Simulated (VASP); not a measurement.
VASP runs on MnAs (NiAs type) share one base input (PBE GGA, plane waves, VASP's PBE PAW potentials (set 64)) and change the settings named in each case.

### INCAR
```
# general
SYSTEM  = MnAs
PREC    = Accurate
ENCUT   = 550
LREAL   = .False.
LASPH   = .True.

# electronic loop
EDIFF   = 1E-7
NELM    = 100
ALGO    = Normal
LMAXMIX = 4

# smearing
ISMEAR  = 1
SIGMA   = 0.1

# functional
GGA     = PE

# spin
ISPIN   = 2
MAGMOM  = 3.6 3.6 0.0 0.0

# ions
ISIF    = 2

# output
LWAVE   = .False.
LCHARG  = .False.
LORBIT  = 10
```

File POSCAR:
```
MnAs
11.40
  0.1631578947  -0.2825977193   0.0000000000
  0.1631578947   0.2825977193   0.0000000000
  0.0000000000   0.0000000000   0.5000000000
Mn As
2 2
Cartesian
  0.0000000000   0.0000000000   0.2500000000
  0.0000000000   0.0000000000   0.0000000000
  0.1631578947   0.0941994282   0.1250000000
  0.1631578947  -0.0941994282   0.3750000000
```

### KPOINTS
```
Automatic mesh
0
Gamma
8 8 4
0 0 0
```

POTCAR, in this order: Mn_pv As (PBE.64 set). Program: vasp_std.

| change | E (eV/atom) | P (GPa) | moment (μB) | −TS (eV) | electronic steps |
|---|---|---|---|---|---|
| base run | -7.0526 | -3.54 | 6.33 | -0.0015 | 17 |
| NBANDS = 19, NEDOS = 601 | -6.6975 | -17.41 | 1.81 | -0.0012 | 52 |
| NBANDS = 20, NEDOS = 601 | -6.8667 | -13.34 | 3.88 | -0.0007 | 17 |
| NBANDS = 22, NEDOS = 601 | -7.0526 | -3.53 | 6.33 | -0.0016 | 17 |
| NBANDS = 26, NEDOS = 601 | -7.0526 | -3.54 | 6.33 | -0.0015 | 17 |
| NBANDS = 34, NEDOS = 601 | -7.0526 | -3.53 | 6.33 | -0.0015 | 17 |
| NBANDS = 50, NEDOS = 601 | -7.0526 | -3.53 | 6.33 | -0.0015 | 17 |
| NBANDS = 82, NEDOS = 601 | -7.0526 | -3.53 | 6.33 | -0.0015 | 16 |
| NBANDS = 146, NEDOS = 601 | -7.0526 | -3.53 | 6.33 | -0.0015 | 16 |
  The moments were started parallel, and other spin orders were not tried in this run.

The compound is MnAs in the NiAs type structure. The cell was not relaxed at this level.
